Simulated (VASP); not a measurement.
Method: PBE GGA, VASP's PBE PAW potentials (set 64) (plane waves; VASP).

The input files of a VASP run:

### INCAR
```
ISIF=2   ! forces and stress, cell fixed
LASPH=.TRUE.   ! aspherical one-centre terms
SYSTEM=GeF4
SIGMA=0.05
ALGO=Normal
NELM=100   ! most electronic steps
LMAXMIX=4   ! l cut-off of mixed one-centre charges
GGA=PE
ISMEAR=0
LREAL=.FALSE.
LCHARG=.FALSE.
PREC=Accurate
LWAVE=.FALSE.
ENCUT=520   ! plane-wave cut-off (eV)
EDIFF=1E-6
```

POSCAR:
```
GeF4
1.0
 -2.6560000000   2.6560000000   2.6560000000
  2.6560000000  -2.6560000000   2.6560000000
  2.6560000000   2.6560000000  -2.6560000000
Ge F
1 4
Direct
  0.0000000000   0.0000000000   0.0000000000
  0.0000000000   0.6305800000   0.0000000000
  0.3694200000   0.3694200000   0.3694200000
  0.6305800000   0.0000000000   0.0000000000
  0.0000000000   0.0000000000   0.6305800000
```

**KPOINTS**
```
Automatic mesh
0
G
  11 11 11
```

POTCAR, in this order: Ge_d F (PBE.64 set). Program: vasp_std.

Output of the run:

File OSZICAR:
```
       N       E                     dE             d eps       ncg     rms          rms(c)
DAV:   1     0.483136239742E+03    0.48314E+03   -0.23173E+04  3414   0.327E+03
DAV:   2     0.315949131393E+02   -0.45154E+03   -0.43826E+03  3403   0.821E+02
DAV:   3    -0.233294281432E+02   -0.54924E+02   -0.54753E+02  2909   0.193E+02
DAV:   4    -0.259806729807E+02   -0.26512E+01   -0.26479E+01  3639   0.474E+01
DAV:   5    -0.260351375839E+02   -0.54465E-01   -0.54435E-01  3218   0.658E+00    0.107E+01
DAV:   6    -0.233214159087E+02    0.27137E+01   -0.91343E+00  3992   0.786E+01    0.437E+00
DAV:   7    -0.232978343751E+02    0.23582E-01   -0.81374E-01  3287   0.677E+00    0.238E+00
DAV:   8    -0.232708683367E+02    0.26966E-01   -0.13970E-01  3705   0.512E+00    0.455E-01
DAV:   9    -0.232690262816E+02    0.18421E-02   -0.21086E-02  4413   0.453E+00    0.156E-01
DAV:  10    -0.232695304464E+02   -0.50416E-03   -0.36152E-03  3403   0.544E-01    0.736E-02
DAV:  11    -0.232695751928E+02   -0.44746E-04   -0.29510E-04  3212   0.225E-01    0.382E-02
DAV:  12    -0.232695796036E+02   -0.44108E-05   -0.13796E-05  3864   0.349E-02    0.199E-02
DAV:  13    -0.232695817022E+02   -0.20986E-05   -0.10328E-05  3392   0.843E-02    0.227E-03
DAV:  14    -0.232695817719E+02   -0.69669E-07   -0.47857E-07  1916   0.154E-02
   1 F= -.23269582E+02 E0= -.23269582E+02  d E =-.168618E-14
```

File OUTCAR:
```
------------------------ aborting loop because EDIFF is reached ----------------------------------------
  FORCE on cell =-STRESS in cart. coord.  units (eV):
  Direction    XX          YY          ZZ          XY          YZ          ZX
  --------------------------------------------------------------------------------------
  Total        2.0062697      2.0062697      2.0062697     -0.0000000      0.0000000     -0.0000000
  in kB       42.8899645     42.8899645     42.8899645     -0.0000000      0.0000000     -0.0000000
  external PRESSURE =      42.8899645 kB  Pullay stress =       0.0000000 kB
  volume of cell :       74.95
      direct lattice vectors                 reciprocal lattice vectors
    -2.656000000  2.656000000  2.656000000     0.000000000  0.188253012  0.188253012
     2.656000000 -2.656000000  2.656000000     0.188253012  0.000000000  0.188253012
     2.656000000  2.656000000 -2.656000000     0.188253012  0.188253012  0.000000000
  FREE ENERGIE OF THE ION-ELECTRON SYSTEM (eV)
  ---------------------------------------------------
  free  energy   TOTEN  =       -23.2695817719 eV

  energy  without entropy=      -23.2695817719  energy(sigma->0) =      -23.26958177
```
(Selected blocks of OUTCAR.)

The structure comes from a computed database's GeF4 entry (I-43m); how it stands against other phases isn't given here. The cell was not relaxed at this level. The run is one of a series of settings (KPOINTS 11×11×11 Γ-centred mesh against the base run), some of them coarse on purpose.
